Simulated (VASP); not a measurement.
# CsI: screened Coulomb integrals of an active space by constrained RPA

CsI, molecule in box, 2 atoms in the cell. PBE, constrained RPA for the effective Coulomb interaction; PAW potentials I_GW, Cs_sv_GW (PBE set).

| Bond length | Screened Coulomb integral, mean over all pairs of target states (eV) | Bare Coulomb integral, mean over all pairs (eV) | Time (s) |
|---|---|---|---|
| 2.984 Å, 0.90 times the bond of the free molecule (measured, or relaxed with PBE0-D4) | 3.68 | 7.54 | 27 |
| 3.315 Å, 1.00 times the bond of the free molecule (measured, or relaxed with PBE0-D4) | 3.38 | 7.39 | 29 |

Limits: bands 7 and 8 have equal energies and are mixed arbitrarily, so single integrals with them aren't fixed; the molecule sits in a small periodic box, whose images bear on all the integrals, and no larger one was tried.

## Input of the first row

INCAR.step1:
```
SYSTEM = CsI
ENCUT = 350
PREC = Accurate
ISMEAR = -1
SIGMA = 0.02
LASPH = .TRUE.
EDIFF = 1E-7
GGA = PE
ALGO = Normal
NELM = 150
LWAVE = .TRUE.
LCHARG = .FALSE.
```

INCAR.step2, as INCAR.step1 but for:
```
- ALGO = Normal
- NELM = 150
+ ALGO = Exact
+ NELM = 1
+ NBANDS = 128
+ LOPTICS = .TRUE.
```

INCAR.step3:
```
SYSTEM = CsI
ENCUT = 350
PREC = Accurate
ISMEAR = -1
SIGMA = 0.02
LASPH = .TRUE.
GGA = PE
ALGO = CRPA
NBANDS = 128
ENCUTGW = 90
PRECFOCK = Fast
LOCALIZED_BASIS = BLOCH
LWAVE = .FALSE.
LCHARG = .FALSE.
NCRPA_BANDS = 7 8 9
NTARGET_STATES = 7 8 9
```

KPOINTS:
```
k-points
0
Gamma
  1 1 1
```

POSCAR:
```
CsI
1.0
    5.5000000000      0.0000000000      0.0000000000
    0.0000000000      5.5000000000      0.0000000000
    0.0000000000      0.0000000000      8.4800000000
I Cs
1 1
Direct
    0.5000000000      0.5000000000      0.3240759000
    0.5000000000      0.5000000000      0.6759241000
```

Commands (each step's output is kept before the next begins):
```
cat potpaw_PBE.64/I_GW/POTCAR potpaw_PBE.64/Cs_sv_GW/POTCAR > POTCAR
cp INCAR.step1 INCAR
mpirun -np 4 vasp_std > vasp.out
cp INCAR.step2 INCAR
mpirun -np 4 vasp_std > vasp.out
cp INCAR.step3 INCAR
mpirun -np 4 vasp_std > vasp.out
```

VASP 6.6.1 took 27 s on 4 cores (Intel Xeon 6975P-C (Granite Rapids)), a shared host.
